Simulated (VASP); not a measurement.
Consider the following.

```
CELL_PARAMETERS angstrom
      4.70582     0.00000     0.00000
      0.00000     4.70582     0.00000
      0.00000     0.00000     3.13399
ATOMIC_POSITIONS crystal
  Zn 0.00000 0.00000 0.00000
  Zn 0.50000 0.50000 0.50000
  F  0.30319 0.30319 0.00000
  F  0.80319 0.19681 0.50000
  F  0.19681 0.80319 0.50000
  F  0.69681 0.69681 0.00000
```

All values below come from r2SCAN meta-GGA, VASP's PBE PAW potentials (set 64) (plane waves; VASP 6.6.1). Settings: 520 eV cut-off, 6×6×9 Γ-centred mesh, Gaussian smearing of 0.010 eV, potentials Zn F.

Task: Predict the energy per atom (σ→0), band gap (on the k-mesh) with the smallest direct gap where there is one.

Result: 
| Quantity | Value |
|---|---|
| band gap (on the k-mesh) | 4.21 eV |
| smallest direct gap (on the k-mesh) | 4.21 eV |
| energy per atom (σ→0) | -734.4 kJ/mol of atoms |

Only differences to runs with the same potentials and settings are physical.

The compound is ZnF2 in the rutile structure. It was relaxed first.
